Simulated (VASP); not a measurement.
## SrIn4 (space group I4/mmm): computed properties

All values below come from PBEsol GGA, VASP's PBE PAW potentials (set 64) (plane waves; VASP 6.6.1).

| Quantity | Value |
|---|---|
| space group | I4/mmm (139) |
| cell | a = b = 4.8597 Å, c = 12.0357 Å, α = β = γ = 90.00° |
| volume per atom | 28.42 Å³/atom |
| band gap (over mesh and band path) | none (metal, semimetal or under 0.01 eV) |
| band gap with spin-orbit coupling | none (metallic) |
| density | 6.39 g/cm³ |

In₄Sr has the tetragonal space group I4/mmm (No. 139), Pearson symbol tI10. Lattice parameters: a = b = 4.860 Å, c = 12.036 Å, α = β = γ = 90.00°. Sr on 2a is surrounded by 16 In at 3.702–3.868 Å and 4 Sr at 4.860 Å. In1 on 4d is coordinated by 4 In at 2.926 Å and 4 In at 3.436 Å and 4 Sr at 3.868 Å. In2 on 4e sees 1 In at 2.756 Å and 4 In at 2.926 Å and 4 Sr at 3.702 Å. (Neighbours: up to the widest gap in distance over summed covalent radii, below 1.35, at either atom.)
(The calculation used a cell of 5 atoms; values per cell refer to that cell.)

Unless said otherwise, spin-orbit coupling is left out, though it shifts the bands of the heavy elements here.

The structure comes from a computed database's SrIn4 entry (I4/mmm); how it stands against other phases isn't given here. It was relaxed first. Symmetry was kept, so distortions that lower it aren't found.
